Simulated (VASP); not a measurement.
# Pb3CO (Pm-3m) in VASP: single point with LDA

Aim: the single point of Pb3CO with LDA.

Program: VASP 6.6.1. These are calculated values, not measurements. Logs are shortened: lines on timing, memory, paths and dates and some standing lists are left out, and cuts for length are marked.

### Step 1. The cell of the first run

It takes space group Pm-3m (No. 221, cubic). Conventional cell: a = 4.773 Å, b = 4.773 Å, c = 4.773 Å, α = 90.00°, β = 90.00°, γ = 90.00°. C (site symmetry m-3m) has 12 Pb at 3.38 Å and 8 O at 4.13 Å within 4.4 Å. Within 3.2 Å of O (site symmetry m-3m) lie 6 Pb at 2.39 Å. Within 3.2 Å of Pb (site symmetry 4/mmm) lie 2 O at 2.39 Å.

### Step 2. Single point, LDA

INCAR reads:

```
PREC     = Accurate       # precision mode
ENCUT    = 600            # plane-wave cutoff, eV
EDIFF    = 1E-6           # SCF threshold, eV
ISMEAR   = 0              # smearing method
SIGMA    = 0.05           # smearing width, eV
LREAL    = False          # projectors in reciprocal space
LASPH    = True           # aspherical terms in the spheres
NELM     = 120            # most SCF steps
ALGO     = Normal         # electronic algorithm
ISIF     = 2              # what is computed and relaxed
LWAVE    = False          # write WAVECAR
LCHARG   = False          # write CHGCAR
NBANDS   = 34             # bands
GGA_COMPAT= False
```

KPOINTS reads:

```
regular mesh
0
Gamma
  4 4 4
```

POSCAR reads:

```
Pb3CO
1.0
    4.7730984776      0.0000000000      0.0000000000
    0.0000000000      4.7730984776      0.0000000000
    0.0000000000      0.0000000000      4.7730984776
C O Pb
1 1 3
Direct
    0.0000000000      0.0000000000      0.0000000000
    0.5000000000      0.5000000000      0.5000000000
    0.5000000000      0.5000000000      0.0000000000
    0.5000000000      0.0000000000      0.5000000000
    0.0000000000      0.5000000000      0.5000000000
```

Potentials or basis: VASP PAW LDA potentials, release 64 (C, O, Pb_d).

On the command line:

```sh
$ cat potpaw_LDA.64/C/POTCAR potpaw_LDA.64/O/POTCAR potpaw_LDA.64/Pb_d/POTCAR > POTCAR
$ mpirun -np 1 vasp_std > vasp.out
```

OUTCAR:

```text
PREC = Accurate
   ENCUT = 600
   EDIFF = 1E-6
   ISMEAR = 0
   LREAL = False
   LASPH = True
   NELM = 120
   ISIF = 2

 ion  position               nearest neighbor table
   1  0.000  0.000  0.000-
   2  0.500  0.500  0.500-   3 2.39   4 2.39   5 2.39   3 2.39   4 2.39   5 2.39
   3  0.500  0.500  0.000-   2 2.39   2 2.39   5 3.38   4 3.38   4 3.38   5 3.38   4 3.38   4 3.38
                             5 3.38   5 3.38
   4  0.500  0.000  0.500-   2 2.39   2 2.39   5 3.38   3 3.38   3 3.38   3 3.38   5 3.38   3 3.38
                             5 3.38   5 3.38
   5  0.000  0.500  0.500-   2 2.39   2 2.39   4 3.38   3 3.38   4 3.38   3 3.38   3 3.38   4 3.38
                             3 3.38   4 3.38

  LATTYP: Found a simple cubic cell.
 ALAT       =     4.7730984776

  Lattice vectors:

 A1 = (   4.7730984776,   0.0000000000,   0.0000000000)
 A2 = (   0.0000000000,   4.7730984776,   0.0000000000)
 A3 = (   0.0000000000,   0.0000000000,   4.7730984776)

Analysis of symmetry for initial positions (statically):
=====================================================================
 Subroutine PRICEL returns:
 Original cell was already a primitive cell.

 Routine SETGRP: Setting up the symmetry group for a
 simple cubic supercell.

 Subroutine GETGRP returns: Found 48 space group operations
 (whereof 48 operations were pure point group operations)
 out of a pool of 48 trial point group operations.

The static configuration has the point symmetry O_h .

Analysis of symmetry for dynamics (positions and initial velocities):
=====================================================================
 Subroutine PRICEL returns:
 Original cell was already a primitive cell.

 Routine SETGRP: Setting up the symmetry group for a
 simple cubic supercell.

 Subroutine GETGRP returns: Found 48 space group operations
 (whereof 48 operations were pure point group operations)
 out of a pool of 48 trial point group operations.

The dynamic configuration has the point symmetry O_h .

 Subroutine INISYM returns: Found 48 space group operations
 (whereof 48 operations are pure point group operations),
 and found     1 'primitive' translations

----------------------------------------------------------------------------------------

                                     Primitive cell

  volume of cell :     108.7430

  direct lattice vectors                    reciprocal lattice vectors
     4.773098478  0.000000000  0.000000000     0.209507515  0.000000000  0.000000000
     0.000000000  4.773098478  0.000000000     0.000000000  0.209507515  0.000000000
     0.000000000  0.000000000  4.773098478     0.000000000  0.000000000  0.209507515

  length of vectors
     4.773098478  4.773098478  4.773098478     0.209507515  0.209507515  0.209507515

  position of ions in fractional coordinates (direct lattice)
     0.000000000  0.000000000  0.000000000
     0.500000000  0.500000000  0.500000000
     0.500000000  0.500000000  0.000000000
     0.500000000  0.000000000  0.500000000
     0.000000000  0.500000000  0.500000000

  ion indices of the primitive-cell ions
   primitive index   ion index
                 1           1
                 2           2
                 3           3
                 4           4
                 5           5

----------------------------------------------------------------------------------------

 KPOINTS: regular mesh

Automatic generation of k-mesh.
 Grid dimensions read from file:
 generate k-points for:    4    4    4

 Generating k-lattice:

  Cartesian coordinates                     Fractional coordinates (reciprocal lattice)
     0.052376879  0.000000000  0.000000000     0.250000000  0.000000000  0.000000000
     0.000000000  0.052376879  0.000000000     0.000000000  0.250000000  0.000000000
     0.000000000  0.000000000  0.052376879     0.000000000  0.000000000  0.250000000

  Length of vectors
     0.052376879  0.052376879  0.052376879

  Shift w.r.t. Gamma in fractional coordinates (k-lattice)
     0.000000000  0.000000000  0.000000000

 Subroutine IBZKPT returns following result:
 ===========================================

 Found     10 irreducible k-points:

 Following reciprocal coordinates:
            Coordinates               Weight
  0.000000  0.000000  0.000000      1.000000
  0.250000  0.000000  0.000000      6.000000
  0.500000  0.000000  0.000000      3.000000
  0.250000  0.250000  0.000000     12.000000
  0.500000  0.250000  0.000000     12.000000
  0.500000  0.500000  0.000000      3.000000
  0.250000  0.250000  0.250000      8.000000
  0.500000  0.250000  0.250000     12.000000
  0.500000  0.500000  0.250000      6.000000
  0.500000  0.500000  0.500000      1.000000
   k-points           NKPTS =     10   k-points in BZ     NKDIM =     10   number of bands    NBANDS=     34
   number of dos      NEDOS =    301   number of ions     NIONS =      5
   total plane-waves  NPLWV =  64000
   dimension x,y,z NGX =    40 NGY =   40 NGZ =   40
   dimension x,y,z NGXF=    80 NGYF=   80 NGZF=   80
   ions per type =               1   1   3
   NGX,Y,Z   is equivalent  to a cutoff of  13.93, 13.93, 13.93 a.u.
   NGXF,Y,Z  is equivalent  to a cutoff of  27.86, 27.86, 27.86 a.u.
 SYSTEM =  unknown system
   PREC   = accura    normal or accurate (medium, high low for compatibility)
   ISTART =      0    job   : 0-new  1-cont  2-samecut
   ICHARG =      2    charge: 1-file 2-atom 10-const
   ISPIN  =      1    spin polarized calculation?
   LNONCOLLINEAR =      F non collinear calculations
   LSORBIT =      F    spin-orbit coupling
   LASPH  =      T    aspherical Exc in radial PAW
   ENCUT  =  600.0 eV  44.10 Ry    6.64 a.u.   9.53  9.53  9.53*2*pi/ulx,y,z
   NELM   =    120;   NELMIN=  2; NELMDL= -5     # of ELM steps
   EDIFF  = 0.1E-05   stopping-criterion for ELM
   LREAL  =      F    real-space projection
   EDIFFG = 0.1E-04   stopping-criterion for IOM
   NSW    =      0    number of steps for IOM
   IBRION =     -1    ionic relax: 0-MD 1-quasi-New 2-CG
   NFREE  =      0    steps in history (QN), initial steepest desc. (CG)
   ISIF   =      2    stress and relaxation
   ISYM   =      2    0-nonsym 1-usesym 2-fastsym
   POTIM  = 0.5000    time-step for ionic-motion
   TEBEG  =    0.0;   TEEND  =   0.0 temperature during run
   PSTRESS=    0.0 pullay stress
   NELECT =      52.0000    total number of electrons
   NUPDOWN=      -1.0000    fix difference up-down
   EMIN   =  10.00;   EMAX   =-10.00  energy-range for DOS
   EFERMI =   0.00;   METHOD = LEGACY
   ISMEAR =     0;   SIGMA  =   0.05  broadening in eV -4-tet -1-fermi 0-gaus
   EFERMI_NEDOS =   21; number of points for ismear=-14 and -15
   IALGO  =     38    algorithm
   IMIX   =      4    mixing-type and parameters
     AMIX     =   0.40;   BMIX     =  1.00
     AMIX_MAG =   1.60;   BMIX_MAG =  1.00
  volume/ion in A,a.u.               =      21.75       146.77
  Fermi-wavevector in a.u.,A,eV,Ry     =   1.280193  2.419215 22.298519  1.638895
  Thomas-Fermi vector in A             =   2.412635
   LORBIT       =      0    0 simple, 1 ext, 2 COOP (PROOUT), +10 PAW based schemes
   GGA     = CA    functional components
   LHFCALC =     F    Hartree Fock is set to
   AEXX    =    0.0000 exact exchange contribution
   IVDW    =     0    specifies the selected vdW correction
   LEPSILON=     F    determine dielectric tensor
   LRPA    =     F    only Hartree local field effects (RPA)
 non-spin polarized calculation
 Gauss-broadening in eV      SIGMA  =   0.05
  energy-cutoff  :      600.00
  volume of cell :      108.74
 maximum number of plane-waves:      3695
 NGX is ok and might be reduce to    40
   NGX = 19   NGY = 19   NGZ = 19

 number of electron      52.0000023 magnetization

 Free energy of the ion-electron system (eV)
  ---------------------------------------------------
  ext. energy  EPLUGINS =         0.00000000
  ---------------------------------------------------
  free energy    TOTEN  =       -24.00640974 eV

  energy without entropy =      -24.00501437  energy(sigma->0) =      -24.00571205

 E-fermi :   6.0448     XC(G=0): -10.6012

 val. band max:        6.0277887425   @ k =   0.5000   0.5000   0.5000
 cond. band min:       6.4853012096   @ k =   0.2500   0.2500   0.2500
 fundamental gap:      0.4575124671
 Fermi energy:         6.0447924246

 k-point     1 :       0.0000    0.0000    0.0000
  band No.  band energies     occupation
      1     -13.6602      2.00000
      2     -10.9866      2.00000
      3     -10.9866      2.00000
      4     -10.9866      2.00000
      5     -10.8011      2.00000
      6     -10.8011      2.00000
[... 26 lines left out ...]
     33      13.1525      0.00000
     34      13.1525      0.00000

 k-point     2 :       0.2500    0.0000    0.0000
  band No.  band energies     occupation
      1     -13.5131      2.00000
      2     -10.9775      2.00000
      3     -10.9152      2.00000
      4     -10.9152      2.00000
      5     -10.7939      2.00000
      6     -10.7575      2.00000
[... 26 lines left out ...]
     33      12.5803      0.00000
     34      13.8955      0.00000

 k-point     3 :       0.5000    0.0000    0.0000
  band No.  band energies     occupation
      1     -13.3443      2.00000
      2     -10.9679      2.00000
      3     -10.7862      2.00000
      4     -10.7686      2.00000
      5     -10.7458      2.00000
      6     -10.7458      2.00000
[... 26 lines left out ...]
     33       9.8113      0.00000
     34      13.6400      0.00000

 k-point     4 :       0.2500    0.2500    0.0000
  band No.  band energies     occupation
      1     -13.3556      2.00000
      2     -10.9299      2.00000
      3     -10.8945      2.00000
      4     -10.8852      2.00000
      5     -10.7760      2.00000
      6     -10.7224      2.00000
[... 26 lines left out ...]
     33      11.5869      0.00000
     34      12.6686      0.00000

 k-point     5 :       0.5000    0.2500    0.0000
  band No.  band energies     occupation
      1     -13.1714      2.00000
      2     -10.9079      2.00000
      3     -10.8579      2.00000
      4     -10.8232      2.00000
      5     -10.7377      2.00000
      6     -10.7245      2.00000
[... 26 lines left out ...]
     33      11.1220      0.00000
     34      12.1604      0.00000

 k-point     6 :       0.5000    0.5000    0.0000
  band No.  band energies     occupation
      1     -12.9630      2.00000
      2     -10.9078      2.00000
      3     -10.9078      2.00000
      4     -10.8112      2.00000
      5     -10.7186      2.00000
      6     -10.7174      2.00000
[... 26 lines left out ...]
     33      11.5315      0.00000
     34      11.9064      0.00000

 k-point     7 :       0.2500    0.2500    0.2500
  band No.  band energies     occupation
      1     -13.1851      2.00000
      2     -10.9095      2.00000
      3     -10.8828      2.00000
      4     -10.8828      2.00000
      5     -10.7518      2.00000
      6     -10.7518      2.00000
[... 26 lines left out ...]
     33      10.7123      0.00000
     34      13.4956      0.00000

 k-point     8 :       0.5000    0.2500    0.2500
  band No.  band energies     occupation
      1     -12.9808      2.00000
      2     -10.8953      2.00000
      3     -10.8899      2.00000
      4     -10.8333      2.00000
      5     -10.8134      2.00000
      6     -10.7986      2.00000
[... 26 lines left out ...]
     33      11.0635      0.00000
     34      11.8599      0.00000

 k-point     9 :       0.5000    0.5000    0.2500
  band No.  band energies     occupation
      1     -12.7423      2.00000
      2     -10.9388      2.00000
      3     -10.9388      2.00000
      4     -10.8480      2.00000
      5     -10.8051      2.00000
      6     -10.8051      2.00000
[... 26 lines left out ...]
     33      11.7717      0.00000
     34      11.9494      0.00000

 k-point    10 :       0.5000    0.5000    0.5000
  band No.  band energies     occupation
      1     -12.4428      2.00000
      2     -10.9774      2.00000
      3     -10.9774      2.00000
      4     -10.9774      2.00000
      5     -10.8237      2.00000
      6     -10.8237      2.00000
[... 26 lines left out ...]
     33      13.2510      0.00000
     34      13.2510      0.00000

------------------------ aborting loop because EDIFF is reached ----------------------------------------

  FORCE on cell =-STRESS in cart. coord.  units (eV):
  Direction    XX          YY          ZZ          XY          YZ          ZX
  --------------------------------------------------------------------------------------
  -------------------------------------------------------------------------------------
  Total        0.0973260      0.0973260      0.0973260     -0.0000000     -0.0000000      0.0000000
  in kB        1.4339647      1.4339647      1.4339647     -0.0000000     -0.0000000      0.0000000
  external PRESSURE =       1.4339647 kB  Pullay stress =       0.0000000 kB

 VOLUME and BASIS-vectors are now :
 -----------------------------------------------------------------------------
  energy-cutoff  :      600.00
  volume of cell :      108.74
      direct lattice vectors                 reciprocal lattice vectors
     4.773098478  0.000000000  0.000000000     0.209507515  0.000000000  0.000000000
     0.000000000  4.773098478  0.000000000     0.000000000  0.209507515  0.000000000
     0.000000000  0.000000000  4.773098478     0.000000000  0.000000000  0.209507515

 POSITION                                       TOTAL-FORCE (eV/Angst)
 -----------------------------------------------------------------------------------
      0.00000      0.00000      0.00000         0.000000      0.000000      0.000000
      2.38655      2.38655      2.38655         0.000000      0.000000      0.000000
      2.38655      2.38655      0.00000         0.000000      0.000000      0.000000
      2.38655      0.00000      2.38655         0.000000      0.000000      0.000000
      0.00000      2.38655      2.38655         0.000000      0.000000      0.000000
 -----------------------------------------------------------------------------------
    total drift:                               -0.000000     -0.000000     -0.000000

  FREE ENERGIE OF THE ION-ELECTRON SYSTEM (eV)
  ---------------------------------------------------
  free  energy   TOTEN  =       -24.0064097360 eV

  energy  without entropy=      -24.0050143669  energy(sigma->0) =      -24.00571205
```

Run time: 51 s. Hardware: 1 thread of Intel Xeon 8481C, shared host; peak memory 0.22 GiB.

Results:

```
Free energy            : -24.0064 eV
Pressure               : 0.1 GPa
Band gap on the k mesh : zero (bands 26 and 27 overlap by 0.65 eV)
```

Caveat: spin-orbit coupling is left out, which moves the levels of the heavy elements.

The gap in the log of VASP goes by the Fermi energy; the results here count the filled bands.